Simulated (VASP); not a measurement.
All values below come from PBEsol GGA, VASP's PBE PAW potentials (set 64) (plane waves; VASP).

The input files of a VASP run:

**KPOINTS**
```
Automatic mesh
0
Gamma
6 6 6
0 0 0
```

POSCAR:
```
TlBr
1
    3.5088134722     0.0000000000    -0.0000000000
    0.0000000000     3.5088134722    -0.0000000000
    0.0000000000    -0.0000000000     3.5088134722
Tl Br
1 1
Direct
  0.0000000000   0.0000000000   0.0000000000
  0.5000000000   0.5000000000   0.5000000000
```

**INCAR**
```
SYSTEM = TlBr
PREC = Accurate; ENCUT = 480; LREAL = .FALSE.
LASPH = .TRUE.
EDIFF = 1E-7; NELM = 100; ALGO = Normal
LMAXMIX = 4
ISMEAR = 0; SIGMA = 0.05
GGA = PS
IBRION = 2; NSW = 40; ISIF = 3
EDIFFG = -0.01; PSTRESS = 200
LWAVE = .FALSE.; LCHARG = .FALSE.
```

POTCAR, in this order: Tl_d Br (PBE.64 set). Program: vasp_std.

The run wrote:

**OSZICAR**
```
       N       E                     dE             d eps       ncg     rms          rms(c)
DAV:   1     0.955128842860E+02    0.95513E+02   -0.99424E+03   576   0.122E+03
DAV:   2    -0.252758500495E+01   -0.98040E+02   -0.95422E+02   710   0.256E+02
DAV:   3    -0.534326179636E+01   -0.28157E+01   -0.28124E+01   602   0.406E+01
DAV:   4    -0.535650668382E+01   -0.13245E-01   -0.13244E-01   674   0.332E+00
DAV:   5    -0.535661963102E+01   -0.11295E-03   -0.11295E-03   632   0.294E-01    0.820E+00
DAV:   6    -0.526266737348E+01    0.93952E-01   -0.17277E-01   584   0.337E+00    0.499E+00
DAV:   7    -0.525518928940E+01    0.74781E-02   -0.76888E-02   644   0.196E+00    0.114E+00
DAV:   8    -0.525371330049E+01    0.14760E-02   -0.11955E-02   590   0.947E-01    0.900E-02
DAV:   9    -0.525372836708E+01   -0.15067E-04   -0.54273E-04   608   0.202E-01    0.513E-02
DAV:  10    -0.525373250782E+01   -0.41407E-05   -0.68878E-05   648   0.711E-02    0.104E-02
DAV:  11    -0.525373049205E+01    0.20158E-05   -0.14601E-05   602   0.359E-02    0.737E-03
DAV:  12    -0.525373045986E+01    0.32191E-07   -0.12374E-06   620   0.108E-02    0.612E-03
DAV:  13    -0.525373046561E+01   -0.57482E-08   -0.45571E-08   322   0.171E-03
   1 F= 0.13889501E+00 E0= 0.13889510E+00  d E =0.138895E+00
```

### OUTCAR
```
------------------------ aborting loop because EDIFF is reached ----------------------------------------
  FORCE on cell =-STRESS in cart. coord.  units (eV):
  Direction    XX          YY          ZZ          XY          YZ          ZX
  --------------------------------------------------------------------------------------
  Total        5.3849713      5.3849713      5.3849713      0.0000000      0.0000000     -0.0000000
  in kB      199.7161227    199.7161227    199.7161227      0.0000000      0.0000000     -0.0000000
  external PRESSURE =      -0.2838773 kB  Pullay stress =     200.0000000 kB
  volume of cell :       43.20
      direct lattice vectors                 reciprocal lattice vectors
     3.508813472  0.000000000  0.000000000     0.284996626  0.000000000  0.000000000
     0.000000000  3.508813472  0.000000000     0.000000000  0.284996626  0.000000000
     0.000000000  0.000000000  3.508813472     0.000000000  0.000000000  0.284996626
  FREE ENERGIE OF THE ION-ELECTRON SYSTEM (eV)
  ---------------------------------------------------
  free  energy   TOTEN  =        -5.2537304656 eV

  energy  without entropy=       -5.2537302778  energy(sigma->0) =       -5.25373037
  enthalpy is  TOTEN    =         0.1388950061 eV   P V=        5.3926254717

 reached required accuracy - stopping structural energy minimisation
```
(Selected blocks of OUTCAR.)

File OUTCAR:
```
 val. band max:        7.2343763859   @ k =   0.5000   0.5000   0.5000

 cond. band min:       7.5230973343   @ k =   0.5000   0.0000   0.0000


 Fermi energy:         7.3787372119

 k-point     1 :       0.0000    0.0000    0.0000
  band No.  band energies     occupation
      1      -9.4861      2.00000
      2      -4.1915      2.00000
      3      -4.1915      2.00000
      4      -3.6668      2.00000
      5      -3.6668      2.00000
      6      -3.6668      2.00000
      7       1.5871      2.00000
      8       3.9473      2.00000
      9       3.9473      2.00000
     10       3.9473      2.00000
     11      12.8055      0.00000
     12      12.8055      0.00000
     13      15.9429      0.00000
     14      15.9429      0.00000

 k-point     2 :       0.1667    0.0000    0.0000
  band No.  band energies     occupation
      1      -9.3200      2.00000
      2      -4.1792      2.00000
      3      -4.1106      2.00000
      4      -3.7300      2.00000
      5      -3.7300      2.00000
      6      -3.6615      2.00000
      7       0.5834      2.00000
      8       4.2058      2.00000
      9       4.2058      2.00000
     10       4.6893      2.00000
     11      12.6207      0.00000
     12      12.8952      0.00000
     13      14.9053      0.00000
     14      14.9053      0.00000

 k-point     3 :       0.3333    0.0000    0.0000
  band No.  band energies     occupation
      1      -8.9412      2.00000
      2      -4.1545      2.00000
      3      -4.0011      2.00000
      4      -3.8510      2.00000
      5      -3.8510      2.00000
      6      -3.6511      2.00000
      7      -0.7523      2.00000
      8       4.7848      2.00000
      9       4.7848      2.00000
     10       5.9583      2.00000
     11      10.1745      0.00000
     12      13.1101      0.00000
     13      13.1958      0.00000
     14      13.1958      0.00000

 k-point     4 :       0.5000    0.0000    0.0000
  band No.  band energies     occupation
...
```

Unless said otherwise, spin-orbit coupling is left out, though it shifts the bands of the heavy elements here.

The compound is TlBr in the CsCl type structure. It was relaxed first under an external pressure of 20 GPa.
